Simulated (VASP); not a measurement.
Level of theory: PBE GGA, VASP's PBE PAW potentials (set 64) (plane waves; VASP 6.6.1).

A VASP calculation is set up with these files.

### INCAR
```
SYSTEM = Mg2Sn
PREC = Accurate; ENCUT = 500; LREAL = F
LASPH = T
EDIFF = 1E-6; NELM = 100; ALGO = Normal
LMAXMIX = 4
ISMEAR = 1; SIGMA = 0.1
GGA = PE
IBRION = 2; NSW = 40; ISIF = 3
EDIFFG = -0.02; PSTRESS = 300
LWAVE = F; LCHARG = F
```

POSCAR:
```
Mg2Sn
1
    0.0000000000     3.1068175399     3.1068175399
    3.1068175399     0.0000000000     3.1068175399
    3.1068175399     3.1068175399     0.0000000000
Mg Sn
2 1
Direct
  0.2500000000   0.2500000000   0.2500000000
  0.7500000000   0.7500000000   0.7500000000
  0.0000000000   0.0000000000   0.0000000000
```

File KPOINTS:
```
Regular mesh
0
gamma
  9 9 9
```

POTCAR, in this order: Mg Sn_d (PBE.64 set). Program: vasp_std.

Output of the run:

**OSZICAR**
```
       N       E                     dE             d eps       ncg     rms          rms(c)
DAV:   1     0.937825907150E+02    0.93783E+02   -0.85408E+03   920   0.152E+03
DAV:   2     0.259345483380E+00   -0.93523E+02   -0.90997E+02   940   0.324E+02
DAV:   3    -0.660978902863E+01   -0.68691E+01   -0.67480E+01  1163   0.832E+01
DAV:   4    -0.677808018139E+01   -0.16829E+00   -0.16825E+00  1074   0.143E+01
DAV:   5    -0.678385253465E+01   -0.57724E-02   -0.57722E-02  1297   0.247E+00    0.397E+00
DAV:   6    -0.656850672492E+01    0.21535E+00   -0.17425E-01  1080   0.208E+00    0.233E+00
DAV:   7    -0.649467930539E+01    0.73827E-01   -0.19391E-01  1015   0.352E+00    0.423E-01
DAV:   8    -0.649538420357E+01   -0.70490E-03   -0.10910E-02  1100   0.132E+00    0.166E-01
DAV:   9    -0.649555546680E+01   -0.17126E-03   -0.74925E-04  1130   0.329E-01    0.338E-02
DAV:  10    -0.649553614497E+01    0.19322E-04   -0.89183E-05  1015   0.675E-02    0.962E-03
DAV:  11    -0.649553701366E+01   -0.86869E-06   -0.81099E-06  1100   0.294E-02
   1 F= 0.47346739E+01 E0= 0.47346621E+01  d E =0.473467E+01
       N       E                     dE             d eps       ncg     rms          rms(c)
DAV:   1    -0.107285712310E+02   -0.42330E+01   -0.94797E+01  1150   0.144E+02    0.142E+01
DAV:   2    -0.526055702579E+01    0.54680E+01   -0.12295E+01  1080   0.818E+01    0.510E+00
DAV:   3    -0.454107421180E+01    0.71948E+00   -0.10722E+00  1123   0.187E+01    0.157E+00
DAV:   4    -0.444857191022E+01    0.92502E-01   -0.10486E-01  1367   0.317E+00    0.257E-01
DAV:   5    -0.444623258102E+01    0.23393E-02   -0.42379E-03  1095   0.105E+00    0.167E-01
DAV:   6    -0.444412071168E+01    0.21119E-02   -0.14298E-03  1354   0.436E-01    0.366E-02
DAV:   7    -0.444412383936E+01   -0.31277E-05   -0.50658E-05  1088   0.731E-02    0.892E-03
DAV:   8    -0.444412386447E+01   -0.25108E-07   -0.48140E-06  1105   0.370E-02
   2 F= 0.48982710E+01 E0= 0.48984621E+01  d E =0.163597E+00
       N       E                     dE             d eps       ncg     rms          rms(c)
DAV:   1    -0.778741182303E+01   -0.33433E+01   -0.42585E+01  1145   0.136E+02    0.718E+00
DAV:   2    -0.620361609841E+01    0.15838E+01   -0.29262E+00  1080   0.294E+01    0.325E+00
DAV:   3    -0.585969796590E+01    0.34392E+00   -0.97767E-01  1258   0.163E+01    0.666E-01
DAV:   4    -0.583795778396E+01    0.21740E-01   -0.49916E-02  1080   0.278E+00    0.226E-01
DAV:   5    -0.583446396450E+01    0.34938E-02   -0.31268E-03  1386   0.762E-01    0.936E-02
DAV:   6    -0.583376779961E+01    0.69616E-03   -0.14248E-03  1105   0.677E-01    0.304E-02
DAV:   7    -0.583372228298E+01    0.45517E-04   -0.52930E-05  1148   0.126E-01    0.117E-02
DAV:   8    -0.583372281017E+01   -0.52720E-06   -0.38250E-06  1037   0.320E-02
   3 F= 0.45894608E+01 E0= 0.45894199E+01  d E =-.145213E+00
       N       E                     dE             d eps       ncg     rms          rms(c)
DAV:   1    -0.581847229501E+01    0.15250E-01   -0.74970E-03  1135   0.157E+00    0.104E-01
DAV:   2    -0.581814816775E+01    0.32413E-03   -0.58591E-04  1075   0.447E-01    0.446E-02
DAV:   3    -0.581808823330E+01    0.59934E-04   -0.14922E-04  1185   0.213E-01    0.968E-03
DAV:   4    -0.581808635640E+01    0.18769E-05   -0.80416E-06   955   0.302E-02    0.242E-03
DAV:   5    -0.581808649839E+01   -0.14199E-06   -0.24353E-07   495   0.625E-03
   4 F= 0.45893640E+01 E0= 0.45893258E+01  d E =-.145310E+00
```

File OUTCAR:
```
------------------------ aborting loop because EDIFF is reached ----------------------------------------
  FORCE on cell =-STRESS in cart. coord.  units (eV):
  Direction    XX          YY          ZZ          XY          YZ          ZX
  --------------------------------------------------------------------------------------
  Total       10.3954377     10.3954377     10.3954377      0.0000000     -0.0000000      0.0000000
  in kB      299.6537258    299.6537258    299.6537258      0.0000000     -0.0000000      0.0000000
  external PRESSURE =      -0.3462742 kB  Pullay stress =     300.0000000 kB
  volume of cell :       55.58
      direct lattice vectors                 reciprocal lattice vectors
     0.000000000  3.029013634  3.029013634    -0.165070238  0.165070238  0.165070238
     3.029013634  0.000000000  3.029013634     0.165070238 -0.165070238  0.165070238
     3.029013634  3.029013634 -0.000000000     0.165070238  0.165070238 -0.165070238
  FREE ENERGIE OF THE ION-ELECTRON SYSTEM (eV)
  ---------------------------------------------------
  free  energy   TOTEN  =        -5.8180864984 eV

  energy  without entropy=       -5.8182008701  energy(sigma->0) =       -5.81812462
  enthalpy is  TOTEN    =         4.5893639633 eV   P V=       10.4074504617

 reached required accuracy - stopping structural energy minimisation
```
(Selected blocks of OUTCAR.)

### CONTCAR
```
Mg2Sn
   1.00000000000000
     0.0000000000000000    3.0290136338065690    3.0290136338065690
     3.0290136338065690    0.0000000000000000    3.0290136338065690
     3.0290136338065690    3.0290136338065690   -0.0000000000000000
  Mg              Sn
     2     1
Direct
     0.2500000000000000    0.2500000000000000    0.2500000000000000
     0.7500000000000000    0.7500000000000000    0.7500000000000000
     0.0000000000000000    1.0000000000000000    0.0000000000000000
```

Energy and stress use the plane-wave basis of the starting cell.

The compound is Mg2Sn in the antifluorite structure. This run relaxes it under an external pressure of 30 GPa. Symmetry was kept, so distortions that lower it aren't found.
